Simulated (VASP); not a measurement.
OSZICAR of a VASP run on Pt (fcc):

**OSZICAR**
```
       N       E                     dE             d eps       ncg     rms          rms(c)
DAV:   1     0.330819247668E+02    0.33082E+02   -0.52120E+03  8273   0.954E+02
DAV:   2    -0.609147942547E+01   -0.39173E+02   -0.37197E+02  8112   0.176E+02
DAV:   3    -0.648372412788E+01   -0.39224E+00   -0.38851E+00  9051   0.177E+01
DAV:   4    -0.648490993479E+01   -0.11858E-02   -0.11858E-02  8804   0.106E+00
DAV:   5    -0.648491817331E+01   -0.82385E-05   -0.82385E-05  8728   0.797E-02    0.117E+01
DAV:   6    -0.614402150284E+01    0.34090E+00   -0.93519E-01  7899   0.872E+00    0.617E+00
DAV:   7    -0.610803117193E+01    0.35990E-01   -0.14542E-01  8389   0.334E+00    0.247E+00
DAV:   8    -0.610480248917E+01    0.32287E-02   -0.41800E-03  8320   0.628E-01    0.459E-01
DAV:   9    -0.610468127059E+01    0.12122E-03   -0.49053E-05  8145   0.740E-02    0.175E-02
DAV:  10    -0.610468615335E+01   -0.48828E-05   -0.20693E-06  8972   0.144E-02    0.284E-03
DAV:  11    -0.610468625025E+01   -0.96899E-07   -0.49830E-08  6114   0.217E-03
   1 F= -.61046863E+01 E0= -.61048023E+01  d E =0.348187E-03
```

### Question
Which electronic solver shows in the log?

### Answer
It is blocked Davidson (ALGO = Normal, or the opening steps of other solvers). The INCAR had ALGO = Normal.

### Question
Can the final energy be trusted as converged?

### Answer
The run converged. It stopped with EDIFF = 1E-7, NELM = 100 (PBE GGA, plane waves, VASP's PBE PAW potentials (set 64)).

The compound is Pt in the fcc structure. This cell was strained or had an atom moved on purpose.
